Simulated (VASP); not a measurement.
```
CELL_PARAMETERS angstrom
     -2.13000     2.13000     2.13000
      2.13000    -2.13000     2.13000
      2.13000     2.13000    -2.13000
ATOMIC_POSITIONS crystal
  Na 0.00000 0.00000 0.00000
```

All values below come from r2SCAN meta-GGA, VASP's PBE PAW potentials (set 64) (plane waves; VASP). Settings: 400 eV cut-off, 11×11×11 Γ-centred mesh, first-order Methfessel-Paxton smearing of 0.10 eV, potentials Na_pv.

Energy and stress use the plane-wave basis of the starting cell.

Problem. The ions, cell shape and volume are relaxed. Which structure does the run end with?

Solution. 
```
CELL_PARAMETERS angstrom
     -2.08396     2.08396     2.08396
      2.08396    -2.08396     2.08396
      2.08396     2.08396    -2.08396
ATOMIC_POSITIONS crystal
  Na 0.00000 0.00000 0.00000
```
Space group Im-3m (229), at a tolerance of 0.03 Å.

Problem. How do energy and volume change from the first to the last step?

Solution. The energy (σ→0) changes by -3.8 meV/atom and the volume by -6.3 %, in 4 ionic steps.

| step | E(σ→0) (eV) | max force (eV/Å) | pressure (GPa) | volume (Å³) |
|---|---|---|---|---|
| 1 | -3.5563 | 0.000 | -0.44 | 38.65 |
| 2 | -3.5578 | 0.000 | -0.32 | 38.07 |
| 3 | -3.5599 | 0.000 | -0.07 | 36.57 |
| 4 | -3.5601 | 0.000 | 0.01 | 36.20 |

The compound is Na in the bcc structure. This run relaxes it. Symmetry was kept, so distortions that lower it aren't found.
